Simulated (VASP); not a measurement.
Level of theory: PBE GGA, VASP's PBE PAW potentials (set 64) (plane waves; VASP).

Input for VASP

KPOINTS:
```
Automatic mesh
0
Monkhorst-Pack
2 2 2
0 0 0
```

INCAR:
```
! general
SYSTEM =Au30Sn
PREC   =Normal
ENCUT  =400
LREAL  =Auto
LASPH  =T
ISYM   =0

! electronic loop
EDIFF  =1E-5
NELM   =100
NELMIN =4
ALGO   =Fast
LMAXMIX=6

! smearing
ISMEAR =1
SIGMA  =0.1

! functional
GGA    =PE

! ions
IBRION =2
NSW    =60
ISIF   =2
EDIFFG =-0.03

! output
LWAVE  =F
LCHARG =F
```

POSCAR:
```
Au30Sn
1
    8.3105992644     0.0000000000     0.0000000000
    0.0000000000     8.3105992644    -0.0000000000
   -0.0000000000    -0.0000000000     8.3105992644
Au Sn
30 1
Direct
  0.4964000000   0.0000140000  -0.0000310000
  0.7473080000   0.2473680000  -0.0020690000
  0.7494010000  -0.0018520000   0.2469420000
 -0.0011360000  -0.0024500000   0.0027840000
  0.2533160000   0.2466080000   0.0014640000
  0.5005350000   0.5029270000   0.0012270000
  0.7503520000   0.7514880000  -0.0008350000
  0.2514300000   0.0023890000   0.2497480000
  0.7475710000   0.5001550000   0.2532760000
  0.5011000000   0.0026530000   0.5034620000
  0.7476880000   0.2481110000   0.5027460000
  0.7529870000   0.0018990000   0.7488740000
 -0.0002680000   0.5008130000  -0.0000270000
  0.2498380000   0.7495260000   0.0027240000
 -0.0022990000   0.2513800000   0.2514970000
  0.2531260000   0.4966140000   0.2510820000
  0.5010150000   0.7497180000   0.2467140000
 -0.0033930000  -0.0024300000   0.5021660000
  0.2475190000   0.2473440000   0.4989190000
  0.7498860000   0.7514540000   0.5022140000
  0.2482850000   0.0030110000   0.7464920000
  0.4990820000   0.2477910000   0.7488440000
  0.7495890000   0.4999860000   0.7493700000
 -0.0021010000   0.7479160000   0.2480320000
  0.0016840000   0.4993820000   0.5006170000
  0.2499580000   0.7494860000   0.5017260000
  0.0004130000   0.2485490000   0.7534620000
  0.2479770000   0.4973440000   0.7508450000
  0.4999410000   0.7476700000   0.7471270000
  0.0002910000   0.7484510000   0.7470810000
  0.5032390000   0.5022330000   0.5035540000
```

POTCAR, in this order: Au Sn (PBE.64 set). Program: vasp_std.

What VASP printed:

### OSZICAR
```
...
DAV:   1    -0.994961030089E+02   -0.10924E-01   -0.12567E+01  1624   0.670E+00    0.417E-01
RMM:   2    -0.995068226136E+02   -0.10720E-01   -0.11119E-01  1600   0.963E-01    0.206E-01
RMM:   3    -0.995083343830E+02   -0.15118E-02   -0.17354E-02  1621   0.368E-01    0.137E-01
RMM:   4    -0.995083578721E+02   -0.23489E-04   -0.34461E-03  1605   0.160E-01    0.556E-02
RMM:   5    -0.995084093248E+02   -0.51453E-04   -0.94412E-04  1683   0.817E-02    0.276E-02
RMM:   6    -0.995084230535E+02   -0.13729E-04   -0.22900E-04  1754   0.354E-02    0.104E-02
RMM:   7    -0.995084261831E+02   -0.31297E-05   -0.37364E-05  1167   0.127E-02
   5 F= -.99508426E+02 E0= -.99516526E+02  d E =-.232466E-01
       N       E                     dE             d eps       ncg     rms          rms(c)
DAV:   1    -0.995090980833E+02   -0.67503E-03   -0.59823E+00  1632   0.462E+00    0.287E-01
RMM:   2    -0.995142061568E+02   -0.51081E-02   -0.53013E-02  1600   0.664E-01    0.142E-01
RMM:   3    -0.995149293761E+02   -0.72322E-03   -0.82796E-03  1620   0.254E-01    0.935E-02
RMM:   4    -0.995149403498E+02   -0.10974E-04   -0.16370E-03  1605   0.110E-01    0.387E-02
RMM:   5    -0.995149643559E+02   -0.24006E-04   -0.44158E-04  1665   0.562E-02    0.181E-02
RMM:   6    -0.995149713331E+02   -0.69772E-05   -0.11107E-04  1583   0.249E-02    0.703E-03
RMM:   7    -0.995149728361E+02   -0.15030E-05   -0.17805E-05   931   0.961E-03
   6 F= -.99514973E+02 E0= -.99523043E+02  d E =-.297932E-01
       N       E                     dE             d eps       ncg     rms          rms(c)
DAV:   1    -0.995149095838E+02    0.61749E-04   -0.50371E-01  1664   0.134E+00    0.828E-02
RMM:   2    -0.995153403498E+02   -0.43077E-03   -0.44772E-03  1600   0.193E-01    0.411E-02
RMM:   3    -0.995154021028E+02   -0.61753E-04   -0.70346E-04  1622   0.740E-02    0.270E-02
RMM:   4    -0.995154031733E+02   -0.10706E-05   -0.13979E-04  1598   0.322E-02    0.113E-02
RMM:   5    -0.995154053195E+02   -0.21461E-05   -0.38077E-05  1138   0.165E-02
   7 F= -.99515405E+02 E0= -.99523466E+02  d E =-.302257E-01
       N       E                     dE             d eps       ncg     rms          rms(c)
DAV:   1    -0.995172679175E+02   -0.18647E-02   -0.24208E+00  1600   0.294E+00    0.148E-01
RMM:   2    -0.995192704991E+02   -0.20026E-02   -0.20562E-02  1600   0.418E-01    0.736E-02
RMM:   3    -0.995195538623E+02   -0.28336E-03   -0.33000E-03  1637   0.160E-01    0.526E-02
RMM:   4    -0.995195454408E+02    0.84215E-05   -0.61841E-04  1608   0.672E-02    0.260E-02
RMM:   5    -0.995195503558E+02   -0.49150E-05   -0.17389E-04  1598   0.356E-02    0.702E-03
RMM:   6    -0.995195536501E+02   -0.32943E-05   -0.48329E-05  1223   0.164E-02
   8 F= -.99519554E+02 E0= -.99527631E+02  d E =-.414833E-02
       N       E                     dE             d eps       ncg     rms          rms(c)
DAV:   1    -0.995201876166E+02   -0.63726E-03   -0.54041E-01  1648   0.139E+00    0.688E-02
RMM:   2    -0.995206358572E+02   -0.44824E-03   -0.45817E-03  1600   0.197E-01    0.349E-02
RMM:   3    -0.995206983400E+02   -0.62483E-04   -0.73469E-04  1641   0.749E-02    0.256E-02
RMM:   4    -0.995206952340E+02    0.31060E-05   -0.13419E-04  1597   0.308E-02    0.126E-02
RMM:   5    -0.995206963007E+02   -0.10667E-05   -0.38081E-05  1157   0.163E-02
   9 F= -.99520696E+02 E0= -.99528781E+02  d E =-.529098E-02
       N       E                     dE             d eps       ncg     rms          rms(c)
DAV:   1    -0.995194220225E+02    0.12732E-02   -0.21581E+00  1600   0.277E+00    0.139E-01
RMM:   2    -0.995212119130E+02   -0.17899E-02   -0.18363E-02  1600   0.395E-01    0.695E-02
RMM:   3    -0.995214643468E+02   -0.25243E-03   -0.29406E-03  1633   0.151E-01    0.500E-02
RMM:   4    -0.995214564332E+02    0.79137E-05   -0.55340E-04  1610   0.635E-02    0.248E-02
RMM:   5    -0.995214608737E+02   -0.44406E-05   -0.15593E-04  1595   0.337E-02    0.667E-03
RMM:   6    -0.995214637767E+02   -0.29030E-05   -0.43023E-05  1181   0.154E-02
  10 F= -.99521464E+02 E0= -.99529557E+02  d E =-.605846E-02
       N       E                     dE             d eps       ncg     rms          rms(c)
DAV:   1    -0.995212155030E+02    0.24537E-03   -0.23233E-01  1648   0.911E-01    0.473E-02
RMM:   2    -0.995214066282E+02   -0.19113E-03   -0.19766E-03  1600   0.129E-01    0.227E-02
RMM:   3    -0.995214339691E+02   -0.27341E-04   -0.31711E-04  1630   0.496E-02    0.155E-02
RMM:   4    -0.995214337013E+02    0.26779E-06   -0.60743E-05  1494   0.212E-02
  11 F= -.99521434E+02 E0= -.99529525E+02  d E =-.602838E-02
       N       E                     dE             d eps       ncg     rms          rms(c)
DAV:   1    -0.995213932391E+02    0.40730E-04   -0.91394E-02  1664   0.572E-01    0.284E-02
RMM:   2    -0.995214683527E+02   -0.75114E-04   -0.76778E-04  1600   0.813E-02    0.138E-02
RMM:   3    -0.995214790769E+02   -0.10724E-04   -0.12520E-04  1603   0.314E-02    0.933E-03
RMM:   4    -0.995214792521E+02   -0.17524E-06   -0.25666E-05   928   0.135E-02
  12 F= -.99521479E+02 E0= -.99529572E+02  d E =-.607393E-02
       N       E                     dE             d eps       ncg     rms          rms(c)
DAV:   1    -0.995216625799E+02   -0.18350E-03   -0.25253E+00  1600   0.300E+00    0.116E-01
RMM:   2    -0.995237668234E+02   -0.21042E-02   -0.21419E-02  1600   0.427E-01    0.576E-02
RMM:   3    -0.995240834094E+02   -0.31659E-03   -0.35820E-03  1636   0.165E-01    0.482E-02
RMM:   4    -0.995240874382E+02   -0.40288E-05   -0.75859E-04  1752   0.685E-02    0.332E-02
RMM:   5    -0.995240655577E+02    0.21880E-04   -0.18697E-04  1600   0.335E-02    0.105E-02
RMM:   6    -0.995240691222E+02   -0.35645E-05   -0.33365E-05  1096   0.153E-02
  13 F= -.99524069E+02 E0= -.99532134E+02  d E =-.258987E-02
       N       E                     dE             d eps       ncg     rms          rms(c)
DAV:   1    -0.995242861557E+02   -0.22060E-03   -0.54713E-01  1616   0.140E+00    0.539E-02
RMM:   2    -0.995247463456E+02   -0.46019E-03   -0.46812E-03  1600   0.199E-01    0.270E-02
RMM:   3    -0.995248166721E+02   -0.70327E-04   -0.78737E-04  1638   0.769E-02    0.231E-02
RMM:   4    -0.995248181401E+02   -0.14680E-05   -0.16749E-04  1723   0.316E-02    0.165E-02
RMM:   5    -0.995248125312E+02    0.56089E-05   -0.41304E-05  1232   0.154E-02
  14 F= -.99524813E+02 E0= -.99532863E+02  d E =-.333328E-02
       N       E                     dE             d eps       ncg     rms          rms(c)
DAV:   1    -0.995233246828E+02    0.14935E-02   -0.21889E+00  1616   0.280E+00    0.110E-01
RMM:   2    -0.995251582228E+02   -0.18335E-02   -0.18724E-02  1600   0.398E-01    0.534E-02
RMM:   3    -0.995254438722E+02   -0.28565E-03   -0.31730E-03  1640   0.155E-01    0.441E-02
RMM:   4    -0.995254531421E+02   -0.92699E-05   -0.68355E-04  1779   0.644E-02    0.310E-02
RMM:   5    -0.995254341123E+02    0.19030E-04   -0.15395E-04  1600   0.302E-02    0.101E-02
RMM:   6    -0.995254376389E+02   -0.35266E-05   -0.30184E-05  1046   0.144E-02
  15 F= -.99525438E+02 E0= -.99533459E+02  d E =-.395839E-02
       N       E                     dE             d eps       ncg     rms          rms(c)
DAV:   1    -0.995236123511E+02    0.18218E-02   -0.35830E+00  1616   0.357E+00    0.158E-01
RMM:   2    -0.995265231271E+02   -0.29108E-02   -0.29507E-02  1600   0.504E-01    0.808E-02
RMM:   3    -0.995269188572E+02   -0.39573E-03   -0.47242E-03  1625   0.193E-01    0.630E-02
RMM:   4    -0.995268975655E+02    0.21292E-04   -0.89126E-04  1628   0.807E-02    0.352E-02
RMM:   5    -0.995268898616E+02    0.77039E-05   -0.27000E-04  1600   0.436E-02    0.102E-02
RMM:   6    -0.995268934125E+02   -0.35509E-05   -0.53532E-05  1317   0.193E-02
  16 F= -.99526893E+02 E0= -.99534874E+02  d E =-.145577E-02
```

**OUTCAR**
```
------------------------ aborting loop because EDIFF is reached ----------------------------------------
  FORCE on cell =-STRESS in cart. coord.  units (eV):
  Direction    XX          YY          ZZ          XY          YZ          ZX
  --------------------------------------------------------------------------------------
  Total        2.2679092      3.5324419      3.5742569     -0.0046146      0.9720610      0.0114171
  in kB        6.3305177      9.8602649      9.9769852     -0.0128809      2.7133580      0.0318690
  external PRESSURE =       8.7225893 kB  Pullay stress =       0.0000000 kB
  volume of cell :      573.98
      direct lattice vectors                 reciprocal lattice vectors
     8.310599264  0.000000000  0.000000000     0.120328266  0.000000000  0.000000000
     0.000000000  8.310599264  0.000000000     0.000000000  0.120328266  0.000000000
     0.000000000  0.000000000  8.310599264     0.000000000  0.000000000  0.120328266
 POSITION                                       TOTAL-FORCE (eV/Angst)
 -----------------------------------------------------------------------------------
      4.15349      0.01775      0.02317        -0.003205      0.003654      0.006230
      6.18937      2.07655      0.04958        -0.000883     -0.007063      0.000494
      6.19099      0.04237      2.08232        -0.003154      0.000002     -0.004507
      8.30631      0.00821      0.01266         0.006309      0.002586      0.013965
      2.11510      2.07534      0.04900         0.004089     -0.000498      0.005990
      4.15287      4.11976      0.04729        -0.003998     -0.010607      0.002540
      6.22822      6.23141      0.01045        -0.015343      0.010581     -0.003523
      2.11302      0.03774      2.07965        -0.000805      0.009286      0.003375
      6.19397      4.11161      2.06212         0.005514     -0.000799      0.021178
      4.15087      0.04737      4.12169         0.003167      0.000246     -0.007749
      6.19962      2.05889      4.11921        -0.001356      0.009865      0.000926
      6.22517      0.00260      6.23641        -0.005975      0.006589      0.012749
      8.30878      4.15605      0.02828        -0.000761      0.008172     -0.002392
      2.08179      6.22878      0.00931         0.003211      0.014360      0.007097
      8.30855      2.07825      2.08703         0.001832     -0.003152     -0.012851
      2.11111      4.11127      2.06500         0.000429     -0.007140      0.006722
      4.15399      6.27771      2.06752        -0.002248     -0.009531     -0.002758
      8.30770      0.01924      4.16526         0.000637     -0.009393      0.000584
      2.10667      2.05721      4.12064        -0.009805      0.004762     -0.004989
      6.23256      6.25586      4.15138         0.011308      0.000935     -0.009712
      2.08056      0.00377      6.23934         0.003197      0.002419      0.000435
      4.15435      2.05815      6.28186        -0.004641      0.010188     -0.009364
      6.23526      4.14777      6.26607         0.005771     -0.014197     -0.006501
      8.30692      6.22821      2.09908         0.003505      0.006652     -0.009760
      8.30898      4.15079      4.15707        -0.001982      0.004446     -0.002926
      2.07149      6.25652      4.15211        -0.001612      0.004084     -0.012013
      8.30648      2.09194      6.23657         0.008112     -0.010401      0.011272
      2.06984      4.14725      6.26540         0.003364     -0.019990     -0.001396
      4.15431      6.18155      6.18243        -0.006826      0.003428      0.013403
      8.30857      6.22390      6.22745         0.001884     -0.007550     -0.002490
      4.15277      4.02561      4.03754         0.000264     -0.001936     -0.014027
 -----------------------------------------------------------------------------------
    total drift:                                0.015759     -0.004194     -0.009638
  FREE ENERGIE OF THE ION-ELECTRON SYSTEM (eV)
  ---------------------------------------------------
  free  energy   TOTEN  =       -99.5268934125 eV

  energy  without entropy=      -99.5508362184  energy(sigma->0) =      -99.53487435

 reached required accuracy - stopping structural energy minimisation
```
(Selected blocks of OUTCAR.)

### CONTCAR
```
Au30Sn
   1.00000000000000
     8.3105992644000004    0.0000000000000000    0.0000000000000000
     0.0000000000000000    8.3105992644000004    0.0000000000000000
     0.0000000000000000    0.0000000000000000    8.3105992644000004
  Au              Sn
    30     1
Direct
     0.4997822587237342    0.0021358186405351    0.0027878104070360
     0.7447557089107036    0.2498672560220464    0.0059653053552891
     0.7449512672685831    0.0050979016257172    0.2505619132233314
     0.9994842102278425    0.0009884542503921    0.0015227800094114
     0.2545068319044325    0.2497216456229973    0.0058963545128486
     0.4997076393134031    0.4957232341929591    0.0056899906673764
     0.7494305076283396    0.7498145408238623    0.0012572914561021
     0.2542558499042178    0.0045409266881666    0.2502406736487622
     0.7453092772134063    0.4947423916169757    0.2481313851986011
     0.4994671404358113    0.0056994054606643    0.4959562708686318
     0.7459900119546017    0.2477428743411621    0.4956568265672109
     0.7490643430603985    0.0003128515527383    0.7504161566079307
     0.9997812554238837    0.5000899353946610    0.0034031029524881
     0.2504980025706787    0.7494984900238340    0.0011203495066921
     0.9997537720986891    0.2500724166118172    0.2511281878963963
     0.2540265412825677    0.4947024703199284    0.2484779594674965
     0.4998418223334694    0.7553865380014598    0.2487808985931967
     0.9996508799236309    0.0023149525477173    0.5011990529930819
     0.2534915348218086    0.2475404893097077    0.4958289127781040
     0.7499536485528119    0.7527573549657097    0.4995279230556053
     0.2503504798745412    0.0004541012093103    0.7507689712011485
     0.4998853896051317    0.2476538109070084    0.7558849171786640
     0.7502775523676751    0.4990937339927780    0.7539852541581415
     0.9995572944705041    0.7494302986660218    0.2525787306834273
     0.9998049969493569    0.4994576892827313    0.5002135122499001
     0.2492592236321306    0.7528364605493523    0.4996160967589722
     0.9995040700503519    0.2517192711115842    0.7504352306828966
     0.2490599893452985    0.4990315464748505    0.7539052975515549
     0.4998811430080838    0.7438149868695356    0.7439215762675582
     0.9997558771532755    0.7489116090686306    0.7493379377071793
     0.4996954799906179    0.4843945438551538    0.4858303297949507
```

The cell is a supercell with a defect, built from Au (fcc): Sn sits on a Au site, and a neighbouring Au site is vacant. This is an end point of the hop of Sn into that vacancy, relaxed at fixed cell. The run is not spin-polarised, so no state with unpaired spins was tried.
